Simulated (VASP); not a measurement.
ZnF2 (rutile) relaxed at rising pressure, in one space group throughout; other phases were not tried. The pressures are those reached. Method: PBEsol GGA, VASP's PBE PAW potentials (set 64) (plane waves; VASP).

```json
[
 {"P (GPa)": "-0.11", "V (Å³/atom)": "11.660", "k-mesh": "5×5×7"},
 {"P (GPa)": "4.81", "V (Å³/atom)": "11.194", "k-mesh": "5×5×7"},
 {"P (GPa)": "10.07", "V (Å³/atom)": "10.809", "k-mesh": "5×5×7"},
 {"P (GPa)": "20.12", "V (Å³/atom)": "10.219", "k-mesh": "5×5×7"},
 {"P (GPa)": "29.84", "V (Å³/atom)": "9.771", "k-mesh": "5×5×7"}
]
```

**Question.** Fit an equation of state and predict the volume at 44.92 GPa.

**Answer.** Least squares on the third-order Birch-Murnaghan form, P = (3B0/2)(y⁷ − y⁵)[1 + (3/4)(B′ − 4)(y² − 1)] with y = (V0/V)^(1/3), gives V0 = 11.643 Å³/atom, B0 = 114 GPa and B′ = 4.5, and so 9.236 Å³/atom. The run gave 9.234 Å³/atom, -0.0 % from the fit.

Pressures at which the relaxation failed are left out.

The compound is ZnF2 in the rutile structure.
